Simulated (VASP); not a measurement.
# A VASP study of SiO2 (Cristobalite) (PBE): structure first, properties next, part 3 of 7

Aim: relax SiO2 (Cristobalite), then compute properties on the relaxed cell. The start is a cell from a database of measured crystal structures.

VASP 6.6.1; PBE; plane waves and PAW (Si, O).

So far, gap on the k-mesh (eV): step 2 (full relaxation (PBE)) 5.51; step 3 (k-mesh 5×5×3) 5.50.

The database entry behind the starting cell lists a temperature of 340 K, so it need not match the best structure at ambient conditions.

**4. Density, ELF and potential (PBE)**

The relaxed cell gets a fresh self-consistent run, on a basis set for its own volume, to fix the density and to check the remaining stress.

INCAR reads:

```
SYSTEM = SiO2
PREC = Accurate
ENCUT = 520
EDIFF = 1E-06
NELM = 100
ISMEAR = 0
SIGMA = 0.05
LREAL = .FALSE.
ALGO = Normal
GGA = PE
NBANDS = 44
LORBIT = 11
LWAVE = .FALSE.
LCHARG = .TRUE.
ISIF = 2
LELF = .TRUE.
LVHAR = .TRUE.
```

POSCAR reads:

```
SiO2
1.0
    5.0878797898      0.0000000000      0.0000000000
    0.0000000000      5.0878797898      0.0000000000
    0.0000000000      0.0000000000      7.0989239503
Si O
4 8
Direct
    0.2939156552      0.2939156552      0.0000000000
    0.2060843448      0.7939156552      0.2500000000
    0.7060843448      0.7060843448      0.5000000000
    0.7939156552      0.2060843448      0.7500000000
    0.2413494517      0.0931097110      0.1739663312
    0.4068902890      0.7413494517      0.4239663312
    0.7586505483      0.9068902890      0.6739663312
    0.5931097110      0.2586505483      0.9239663312
    0.7413494517      0.4068902890      0.5760336688
    0.9068902890      0.7586505483      0.3260336688
    0.2586505483      0.5931097110      0.0760336688
    0.0931097110      0.2413494517      0.8260336688
```

KPOINTS reads:

```
Automatic mesh
0
Gamma
5 5 3
0 0 0
```

The projector-augmented-wave data sets are Si and O (PBE family, release 64).

The run is started by

```bash
$ mpirun -np 8 vasp_std
```

The program printed:

```text
[banner, memory and clock lines left out]
running    8 mpi-ranks, on    1 nodes
 distrk:  each k-point on    8 cores,    1 groups
 distr:  one band on    1 cores,    8 groups

 POSCAR found type information on POSCAR SiO
 POSCAR found :  2 types and      12 ions
 [... a notice as in an earlier step ...]

 LDA part: xc-table for (Slater+PW92), standard interpolation
|                                                                             |
|           W    W    AA    RRRRR   N    N  II  N    N   GGGG   !!!           |
|           W    W   A  A   R    R  NN   N  II  NN   N  G    G  !!!           |
|           W    W  A    A  R    R  N N  N  II  N N  N  G       !!!           |
|           W WW W  AAAAAA  RRRRR   N  N N  II  N  N N  G  GGG   !            |
|           WW  WW  A    A  R   R   N   NN  II  N   NN  G    G                |
|           W    W  A    A  R    R  N    N  II  N    N   GGGG   !!!           |
|                                                                             |
|     The number of bands has been changed from the values supplied in        |
|     The orbitals not found in the WAVECAR file will be initialized with     |
|     random numbers, which is usually adequate. For correlated               |
|     calculations, however, you should redo the groundstate calculation.     |
|     I found NBANDS = 44. Now, NBANDS = 48.                                  |
|                                                                             |

 POSCAR, INCAR and KPOINTS ok, starting setup
 FFT: planning ... GRIDC
 FFT: planning ... GRID_SOFT
 FFT: planning ... GRID
 WAVECAR not read
 entering main loop
       N       E                     dE             d eps       ncg     rms          rms(c)
DAV:   1     0.391885856638E+03    0.39189E+03   -0.32046E+04  1152   0.120E+03
DAV:   2    -0.771287870900E+02   -0.46901E+03   -0.45358E+03  1480   0.292E+02
DAV:   3    -0.107480740265E+03   -0.30352E+02   -0.30189E+02  1432   0.771E+01
DAV:   4    -0.107850713639E+03   -0.36997E+00   -0.36942E+00  1448   0.953E+00
DAV:   5    -0.107856019538E+03   -0.53059E-02   -0.53049E-02  1424   0.113E+00    0.288E+01
DAV:   6    -0.949018129295E+02    0.12954E+02   -0.43406E+01  1352   0.297E+01    0.139E+01
DAV:   7    -0.949427982795E+02   -0.40985E-01   -0.16282E+00  1384   0.486E+00    0.493E+00
DAV:   8    -0.949292295081E+02    0.13569E-01   -0.73402E-02  1424   0.160E+00    0.205E+00
DAV:   9    -0.949392114206E+02   -0.99819E-02   -0.46431E-02  1368   0.116E+00    0.349E-01
DAV:  10    -0.949417922909E+02   -0.25809E-02   -0.31437E-03  1304   0.250E-01    0.110E-01
DAV:  11    -0.949418521115E+02   -0.59821E-04   -0.74333E-04  1360   0.144E-01    0.214E-02
DAV:  12    -0.949418640032E+02   -0.11892E-04   -0.23338E-05  1440   0.231E-02    0.209E-02
DAV:  13    -0.949418679284E+02   -0.39252E-05   -0.78039E-06  1240   0.138E-02    0.367E-03
DAV:  14    -0.949418684645E+02   -0.53610E-06   -0.29231E-07  1000   0.306E-03
   1 F= -.94941868E+02 E0= -.94941868E+02  d E =-.309170E-18
```

It took 17 s on 8 MPI ranks of AMD EPYC 7R43, shared host; peak memory 0.96 GiB.

Parts of OUTCAR (step 4):

```text
  LATTYP: Found a simple tetragonal cell.
 ALAT       =     5.0878797898
 C/A-ratio  =     1.3952617286

 Found     12 irreducible k-points:

   k-points           NKPTS =     12   k-points in BZ     NKDIM =     12   number of bands    NBANDS=     48

   ENCUT  =  520.0 eV  38.22 Ry    6.18 a.u.   9.46  9.46 13.20*2*pi/ulx,y,z

   NELECT =      64.0000    total number of electrons

 E-fermi :  -0.0066

 k-point     2 :       0.2000    0.0000    0.0000
  band No.  band energies     occupation
    ...
     28      -1.4434      2.00000
     29      -1.0134      2.00000
     30      -0.6894      2.00000
     31      -0.5838      2.00000
     32      -0.4222      2.00000
     33       5.6025      0.00000
     34       8.4437      0.00000
     35       8.4586      0.00000
     36       8.5694      0.00000
     37       8.6765      0.00000
    ...

 k-point     3 :       0.4000    0.0000    0.0000
  band No.  band energies     occupation
    ...
     28      -1.1188      2.00000
     29      -1.0884      2.00000
     30      -0.8538      2.00000
     31      -0.7186      2.00000
     32      -0.6866      2.00000
     33       6.5754      0.00000
     34       7.7770      0.00000
     35       8.7014      0.00000
     36       8.8197      0.00000
     37       8.9629      0.00000
    ...

  Total       -0.0447136     -0.0447136      0.0299841      0.0000000      0.0000000     -0.0000000
  in kB       -0.3898381     -0.3898381      0.2614180      0.0000000      0.0000000     -0.0000000
  external PRESSURE =      -0.1727527 kB  Pullay stress =       0.0000000 kB

  energy-cutoff  :      520.00
  volume of cell :      183.77
      direct lattice vectors                 reciprocal lattice vectors
     5.087879790  0.000000000  0.000000000     0.196545524  0.000000000  0.000000000
     0.000000000  5.087879790  0.000000000     0.000000000  0.196545524  0.000000000
     0.000000000  0.000000000  7.098923950     0.000000000  0.000000000  0.140866420

 POSITION                                       TOTAL-FORCE (eV/Angst)
 -----------------------------------------------------------------------------------
      1.49541      1.49541      0.00000         0.003803      0.003803     -0.000000
      1.04853      4.03935      1.77473        -0.003803      0.003803     -0.000000
      3.59247      3.59247      3.54946        -0.003803     -0.003803     -0.000000
      4.03935      1.04853      5.32419         0.003803     -0.003803     -0.000000
      1.22796      0.47373      1.23497        -0.004272     -0.006467     -0.002319
      2.07021      3.77190      3.00970         0.006467     -0.004272     -0.002319
      3.85992      4.61415      4.78444         0.004272      0.006467     -0.002319
      3.01767      1.31598      6.55917        -0.006467      0.004272     -0.002319
      3.77190      2.07021      4.08922        -0.004272      0.006467      0.002319
      4.61415      3.85992      2.31449         0.006467      0.004272      0.002319
      1.31598      3.01767      0.53976         0.004272     -0.006467      0.002319
      0.47373      1.22796      5.86395        -0.006467     -0.004272      0.002319
 -----------------------------------------------------------------------------------
    total drift:                                0.000000     -0.000000      0.000000

  FREE ENERGIE OF THE ION-ELECTRON SYSTEM (eV)
  ---------------------------------------------------
  free  energy   TOTEN  =       -94.9418684645 eV

  energy  without entropy=      -94.9418684645  energy(sigma->0) =      -94.94186846

[... 7 parts as in an earlier step ...]

[... 4 further parts left out ...]
```

This step gave:

- SCF cycles: 14
- bands: 48
- free energy (TOTEN): -94.9419 eV
- Fermi energy: -0.0066 eV
- pressure: -0.01728 GPa

Valence electrons inside each PAW sphere by angular momentum. Sphere charges, by row:

```
atom  s (e)  p (e)  d (e)  tot (e)
 Si1  0.635  0.978      0    1.613
 Si2  0.635  0.978      0    1.613
 Si3  0.635  0.978      0    1.613
 Si4  0.635  0.978      0    1.613
  O5  1.546  3.692      0    5.238
  O6  1.546  3.692      0    5.238
  O7  1.546  3.692      0    5.238
  O8  1.546  3.692      0    5.238
  O9  1.546  3.692      0    5.238
 O10  1.546  3.692      0    5.238
 O11  1.546  3.692      0    5.238
 O12  1.546  3.692      0    5.238
```

Valence density in the ac plane at fractional y = 0.241, with atoms of Si and O within 0.2 Å of it. It is the smooth field of the valence electrons, not physical close to the nuclei.

Ten steps, logarithmic in the rise over the least value, from '0' (0.0 e/Å³) to '9' (6.7 e/Å³), each cell a mean:
```
34542468986312
67754468996434
89964347875446
89963224554246
77742112332035
44321001233333
21100001245432
10000001245432
00000001234421
00000000123210
00000000011100
00000000000000
00111000000000
01232100000000
12454310000000
13455420000000
13455421110000
12444333331000
23321356664201
```
Columns run along a (5.1 Å), rows up along c (7.1 Å). Atoms in or near the plane, at fractional coordinates: Si at (0.79, 0.75), O at (0.59, 0.92), O at (0.09, 0.83).

Electrostatic potential energy in the ac plane at fractional y = 0.241, with atoms of Si and O within 0.2 Å of it. With pseudopotentials it is smooth inside the atoms' cores, unlike the true potential.

Values in eV, 19 rows by 14 columns, each cell a mean:
```
  3  -2 -21 -56 -66 -50 -15 -37 -49 -36  -3   4   5   5
 -8 -23 -18 -21 -28 -17  -7 -42 -50 -44 -10  -2   0   2
-39 -50 -42 -10  -3  -1   1 -13 -31 -23 -19 -24 -14  -6
-42 -49 -40  -5   3   4   4   2  -4 -21 -53 -62 -48 -16
-14 -23 -10   4   6   6   6   3  -3 -31 -64 -67 -61 -20
  0   3   6   7   7   7   6   4  -2 -20 -52 -62 -47 -13
  3   6   7   7   7   7   6   5   2  -5 -16 -23 -14  -3
  5   6   7   7   7   7   7   6   5   1  -2  -2   0   3
  6   7   7   7   7   7   7   7   6   5   3   3   5   6
  7   7   7   7   7   7   7   7   7   7   6   6   7   7
  7   7   7   7   7   7   7   7   7   7   7   7   7   7
  7   7   7   7   7   7   7   7   7   7   7   7   7   7
  7   7   7   7   7   7   7   7   7   7   7   7   7   7
  7   7   7   6   7   7   7   7   7   7   7   7   7   7
  7   7   5   3   4   5   6   7   7   7   7   7   7   7
  7   5   2  -2  -1   1   4   6   7   7   7   7   7   7
  5   3  -3 -10 -13  -7  -1   4   6   7   7   7   7   7
  4  -1 -13 -41 -53 -35  -8   1   4   6   7   7   7   6
  3  -3 -27 -63 -67 -58 -17  -6 -11  -2   5   7   6   6
```
Columns run along a (5.1 Å; values clipped at the 3rd and 97th percentile), rows up along c (7.1 Å). Atoms in or near the plane, at fractional coordinates: Si at (0.79, 0.75), O at (0.59, 0.92), O at (0.09, 0.83).

ELF in the ac plane at fractional y = 0.241, with atoms of Si and O within 0.2 Å of it. It is the smooth field of the valence electrons, not physical close to the nuclei.

Values, 19 rows by 14 columns, each cell a mean:
```
0.55 0.67 0.65 0.39 0.11 0.44 0.83 0.77 0.65 0.79 0.77 0.36 0.08 0.27
0.77 0.80 0.83 0.72 0.30 0.43 0.80 0.73 0.49 0.70 0.76 0.37 0.21 0.58
0.74 0.52 0.71 0.76 0.37 0.24 0.62 0.78 0.77 0.83 0.74 0.32 0.40 0.78
0.74 0.55 0.75 0.77 0.36 0.10 0.33 0.61 0.73 0.72 0.48 0.14 0.47 0.83
0.80 0.81 0.84 0.74 0.33 0.04 0.10 0.25 0.34 0.28 0.13 0.06 0.27 0.70
0.55 0.68 0.71 0.57 0.21 0.02 0.02 0.08 0.17 0.27 0.32 0.26 0.16 0.32
0.16 0.28 0.36 0.27 0.07 0.01 0.02 0.11 0.29 0.50 0.61 0.57 0.36 0.16
0.05 0.04 0.06 0.04 0.01 0.00 0.04 0.19 0.41 0.59 0.67 0.64 0.47 0.20
0.05 0.01 0.00 0.00 0.00 0.00 0.04 0.21 0.45 0.62 0.67 0.63 0.48 0.23
0.04 0.00 0.00 0.00 0.00 0.00 0.02 0.13 0.36 0.54 0.60 0.55 0.40 0.18
0.01 0.00 0.00 0.01 0.01 0.00 0.00 0.03 0.16 0.32 0.38 0.33 0.19 0.06
0.00 0.02 0.08 0.11 0.08 0.03 0.01 0.00 0.03 0.08 0.11 0.08 0.03 0.01
0.03 0.17 0.34 0.41 0.36 0.21 0.06 0.01 0.00 0.01 0.01 0.01 0.00 0.00
0.15 0.41 0.59 0.65 0.60 0.45 0.21 0.04 0.00 0.00 0.00 0.00 0.00 0.02
0.27 0.54 0.70 0.75 0.71 0.57 0.30 0.07 0.01 0.00 0.00 0.00 0.00 0.05
0.27 0.54 0.70 0.75 0.73 0.58 0.27 0.06 0.03 0.03 0.02 0.00 0.01 0.06
0.17 0.42 0.64 0.73 0.71 0.50 0.19 0.10 0.18 0.25 0.18 0.04 0.01 0.03
0.08 0.22 0.42 0.54 0.48 0.25 0.23 0.42 0.59 0.64 0.51 0.17 0.01 0.02
0.16 0.24 0.21 0.14 0.10 0.20 0.61 0.78 0.83 0.84 0.71 0.31 0.03 0.06
```
Columns run along a (5.1 Å), rows up along c (7.1 Å). Atoms in or near the plane, at fractional coordinates: Si at (0.79, 0.75), O at (0.59, 0.92), O at (0.09, 0.83).

In this run the pressure is -0.02 GPa, small enough to go on.

**5. Band structure (PBE)**

The mesh alone shows little of the dispersion and can miss band extrema, so KPOINTS_OPT adds a path through the symmetry points after the self-consistent cycle.

INCAR reads:

```
SYSTEM = SiO2
PREC = Accurate
ENCUT = 520
EDIFF = 1E-06
NELM = 100
ISMEAR = 0
SIGMA = 0.05
LREAL = .FALSE.
ALGO = Normal
GGA = PE
NBANDS = 60
LORBIT = 11
LWAVE = .FALSE.
LCHARG = .FALSE.
KPAR = 8
```

POSCAR is that of step 4.

KPOINTS is that of step 4.

KPOINTS_OPT reads:

```
Line mode
12
Line-mode
Reciprocal
  0.00000000   0.00000000   0.00000000 GAMMA
  0.00000000   0.50000000   0.00000000 X

  0.00000000   0.50000000   0.00000000 X
  0.50000000   0.50000000   0.00000000 M

  0.50000000   0.50000000   0.00000000 M
  0.00000000   0.00000000   0.00000000 GAMMA

  0.00000000   0.00000000   0.00000000 GAMMA
  0.00000000   0.00000000   0.50000000 Z

  0.00000000   0.00000000   0.50000000 Z
  0.00000000   0.50000000   0.50000000 R

  0.00000000   0.50000000   0.50000000 R
  0.50000000   0.50000000   0.50000000 A

  0.50000000   0.50000000   0.50000000 A
  0.00000000   0.00000000   0.50000000 Z

  0.00000000   0.50000000   0.00000000 X
  0.00000000   0.50000000   0.50000000 R

  0.50000000   0.50000000   0.00000000 M
  0.50000000   0.50000000   0.50000000 A
```

The run is started by

```bash
$ mpirun -np 8 vasp_std
```

The program printed:

```text
[... set-up lines as in an earlier step ...]
 entering main loop
       N       E                     dE             d eps       ncg     rms          rms(c)
DAV:   1     0.340835723562E+03    0.34084E+03   -0.31179E+04  1448   0.964E+02
DAV:   2    -0.822264409424E+02   -0.42306E+03   -0.40694E+03  1756   0.247E+02
DAV:   3    -0.107603736591E+03   -0.25377E+02   -0.25175E+02  1808   0.590E+01
DAV:   4    -0.107853431626E+03   -0.24970E+00   -0.24955E+00  1696   0.653E+00
DAV:   5    -0.107856087860E+03   -0.26562E-02   -0.26560E-02  1792   0.652E-01    0.289E+01
DAV:   6    -0.949276761796E+02    0.12928E+02   -0.33033E+01  1580   0.238E+01    0.140E+01
DAV:   7    -0.949428642155E+02   -0.15188E-01   -0.12125E+00  1648   0.380E+00    0.492E+00
DAV:   8    -0.949285322787E+02    0.14332E-01   -0.54307E-02  1740   0.126E+00    0.205E+00
DAV:   9    -0.949391134025E+02   -0.10581E-01   -0.41405E-02  1608   0.946E-01    0.357E-01
DAV:  10    -0.949418149897E+02   -0.27016E-02   -0.27531E-03  1536   0.197E-01    0.922E-02
DAV:  11    -0.949418517021E+02   -0.36712E-04   -0.38808E-04  1760   0.955E-02    0.279E-02
DAV:  12    -0.949418644766E+02   -0.12774E-04   -0.24351E-05  1608   0.185E-02    0.232E-02
DAV:  13    -0.949418679475E+02   -0.34709E-05   -0.62828E-06  1456   0.112E-02    0.359E-03
DAV:  14    -0.949418684656E+02   -0.51804E-06   -0.27030E-07  1328   0.245E-03
   1 F= -.94941868E+02 E0= -.94941868E+02  d E =-.240172E-11
 Start KPOINTS_OPT (optional k-point list driver)
k-point batch [1-12\108]
       N       E                     dE             ncg
DAV:   1    -0.549964126054E+03   -0.80705E+04     1440
DAV:   2    -0.521773144627E+04   -0.46678E+04     1764
DAV:   3    -0.551994011029E+04   -0.30221E+03     1808
DAV:   4    -0.552296388791E+04   -0.30238E+01     1704
DAV:   5    -0.552299960014E+04   -0.35712E-01     1812
DAV:   6    -0.552300023106E+04   -0.63092E-03     1728
DAV:   7    -0.552300024523E+04   -0.14167E-04     1852
DAV:   8    -0.552300024555E+04   -0.32269E-06     1304
[...]
k-point batch [97-108\108]
       N       E                     dE             ncg
DAV:   1    -0.575576757682E+03   -0.21810E+05     1440
DAV:   2    -0.527347844597E+04   -0.46979E+04     1756
DAV:   3    -0.554786776903E+04   -0.27439E+03     1824
DAV:   4    -0.555066022355E+04   -0.27925E+01     1688
DAV:   5    -0.555069214805E+04   -0.31925E-01     1680
DAV:   6    -0.555069269696E+04   -0.54891E-03     1672
DAV:   7    -0.555069270893E+04   -0.11971E-04     1652
DAV:   8    -0.555069270919E+04   -0.25664E-06     1300
```

Run time: 1.9 min. Hardware: 8 MPI ranks; peak memory 3.3 GiB.

From OUTCAR (step 5):

```text
   k-points           NKPTS =     12   k-points in BZ     NKDIM =     12   number of bands    NBANDS=     60

   NELECT =      64.0000    total number of electrons

 E-fermi :  -0.0841

 k-point     4 :       0.2000    0.2000    0.0000
  band No.  band energies     occupation
    ...
     28      -1.2357      2.00000
     29      -1.1295      2.00000
     30      -0.7443      2.00000
     31      -0.6986      2.00000
     32      -0.5094      2.00000
     33       5.9762      0.00000
     34       8.3420      0.00000
     35       8.5577      0.00000
     36       8.7128      0.00000
     37       8.7754      0.00000
    ...

  Total       -0.0438350     -0.0438350      0.0308877      0.0000000      0.0000000      0.0000000
  in kB       -0.3821777     -0.3821777      0.2692962      0.0000000      0.0000000      0.0000000
  external PRESSURE =      -0.1650197 kB  Pullay stress =       0.0000000 kB

 POSITION                                       TOTAL-FORCE (eV/Angst)
 -----------------------------------------------------------------------------------
      1.49541      1.49541      0.00000         0.003804      0.003804      0.000000
      1.04853      4.03935      1.77473        -0.003804      0.003804     -0.000000
      3.59247      3.59247      3.54946        -0.003804     -0.003804      0.000000
      4.03935      1.04853      5.32419         0.003804     -0.003804     -0.000000
      1.22796      0.47373      1.23497        -0.004260     -0.006487     -0.002352
      2.07021      3.77190      3.00970         0.006487     -0.004260     -0.002352
      3.85992      4.61415      4.78444         0.004260      0.006487     -0.002352
      3.01767      1.31598      6.55917        -0.006487      0.004260     -0.002352
      3.77190      2.07021      4.08922        -0.004260      0.006487      0.002352
      4.61415      3.85992      2.31449         0.006487      0.004260      0.002352
      1.31598      3.01767      0.53976         0.004260     -0.006487      0.002352
      0.47373      1.22796      5.86395        -0.006487     -0.004260      0.002352
 -----------------------------------------------------------------------------------
    total drift:                                0.000000     -0.000000      0.000000

  FREE ENERGIE OF THE ION-ELECTRON SYSTEM (eV)
  ---------------------------------------------------
  free  energy   TOTEN  =       -94.9418684656 eV

  energy  without entropy=      -94.9418684656  energy(sigma->0) =      -94.94186847

[... 13 parts as in an earlier step ...]

[... 3 further parts left out ...]
```

Numbers from this step:

```yaml
bands: 60
fermi_energy: -0.0841 eV
pressure: -0.01650 GPa
least_gap_on_mesh_and_path: 5.504 eV
least_direct_gap_on_mesh_and_path: 5.504 eV
```

The electronic bands at the labelled points (eV, zero at the valence-band top; v1 is the highest filled band, c1 the lowest empty one):

```
          point     v4     v3     v2     v1    c1    c2    c3    c4
              Γ  -0.67  -0.25  -0.25   0.00  5.50  8.65  8.65  8.87
0.45 of the way  -0.71  -0.42  -0.29  -0.15  6.01  8.76  8.80  8.86
              X  -0.63  -0.63  -0.45  -0.45  7.47  7.47  9.10  9.10
0.45 of the way  -0.63  -0.63  -0.55  -0.55  7.79  7.79  8.92  8.92
              M  -0.59  -0.59  -0.55  -0.55  8.49  8.49  8.57  8.57
0.45 of the way  -0.82  -0.60  -0.48  -0.33  6.84  8.68  8.79  8.97
              Γ  -0.67  -0.25  -0.25   0.00  5.50  8.65  8.65  8.87
0.55 of the way  -0.61  -0.45  -0.30  -0.13  5.89  7.69  8.86  9.13
              Z  -0.49  -0.49  -0.39  -0.39  6.69  6.69  9.31  9.31
0.55 of the way  -0.76  -0.76  -0.23  -0.23  7.15  7.15  9.01  9.01
              R  -0.92  -0.92  -0.16  -0.16  7.70  7.70  8.70  8.70
0.45 of the way  -0.91  -0.91  -0.27  -0.27  8.08  8.08  8.84  8.84
              A  -0.64  -0.64  -0.64  -0.64  9.00  9.00  9.00  9.00
0.55 of the way  -0.76  -0.76  -0.27  -0.27  7.36  7.36  9.18  9.18
              Z  -0.49  -0.49  -0.39  -0.39  6.69  6.69  9.31  9.31
      jump to X  -0.63  -0.63  -0.45  -0.45  7.47  7.47  9.10  9.10
0.55 of the way  -0.85  -0.85  -0.24  -0.24  7.58  7.58  8.88  8.88
              R  -0.92  -0.92  -0.16  -0.16  7.70  7.70  8.70  8.70
      jump to M  -0.59  -0.59  -0.55  -0.55  8.49  8.49  8.57  8.57
0.45 of the way  -0.62  -0.62  -0.59  -0.59  8.63  8.63  8.71  8.71
              A  -0.64  -0.64  -0.64  -0.64  9.00  9.00  9.00  9.00
```

Of the projections kept (Si, O), the largest for each band there; the rest of the weight can lie on other orbitals:

```
point      v4      v3      v2      v1      c1       c2       c3       c4
    Γ  O 0.99  O 0.98  O 0.98  O 1.00  O 0.67  Si 0.70  Si 0.70   O 0.56
    X  O 0.98  O 0.98  O 0.98  O 0.98  O 0.70   O 0.70  Si 0.64  Si 0.64
    M  O 1.00  O 1.00  O 0.99  O 0.99  O 0.67   O 0.67   O 0.59   O 0.59
    Γ  O 0.99  O 0.98  O 0.98  O 1.00  O 0.67  Si 0.70  Si 0.70   O 0.56
    Z  O 0.98  O 0.98  O 1.00  O 1.00  O 0.74   O 0.74  Si 0.69  Si 0.69
    R  O 0.99  O 0.99  O 0.99  O 0.99  O 0.54   O 0.54   O 0.92   O 0.92
```

The path finds the gap of the mesh within 0.02 eV, so the mesh comes close to both band edges.

(Continued in part 4 of 7.)

[Lines on the potential files, build, host, timing and source positions are cut from VASP's logs without a mark.]

[Logs are printed without paths, hosts, clocks, repeated set-up lines and the standing remarks that a program may print on its own settings, such as how far it seeks lower states.]

[Hosts, paths, dates, database ids (printed as entryN), source tags and the programs' standing remarks are cut or masked in the printed files.]

[A measured line is paired with the nearest computed mode of its activity, which favours agreement.]

[In band tables of VASP the shares of atoms and orbitals are scaled to a sum of 1 inside the atoms' spheres.]
